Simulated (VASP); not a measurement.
A cell of GdS (space group Fm-3m) near equilibrium:

```xyz
2
Lattice="0.0000 2.7545 2.7545 2.7545 0.0000 2.7545 2.7545 2.7545 0.0000" Properties=species:S:1:pos:R:3 pbc="T T T"
Gd     0.0000     0.0000     0.0000
S      2.7545     2.7545     2.7545
```

Level of theory: PBEsol GGA, VASP's PBE PAW potentials (set 64) (plane waves; VASP).

The 4f electrons are frozen in the core of the lanthanide potential, so 4f levels, which can set the real gap, and their magnetism are missing.

```json
[
 {"run": "as it is", "ΔE (meV/atom)": "0.0", "σxx": "-0.03", "σyy": "-0.03", "σzz": "-0.03", "largest shear component, with its sign (GPa)": "0.00"},
 {"run": "after one change", "ΔE (meV/atom)": "70.0", "σxx": "15.22", "σyy": "2.04", "σzz": "15.22", "largest shear component, with its sign (GPa)": "0.00"}
]
```
Stress is in GPa, positive when the cell is compressed.

Question: Name the change that produced these shifts.
A) isotropic strain of +0.5 %
B) biaxial strain of +3.0 % in the yz plane
C) biaxial strain of -4.0 % in the xz plane
D) uniaxial strain of -4.0 % along x

Answer: C, biaxial strain of -4.0 % in the xz plane

The structure comes from a computed database's GdS entry (Fm-3m); how it stands against other phases isn't given here. The electron count is odd and the run is not spin-polarised, which forces a metal.
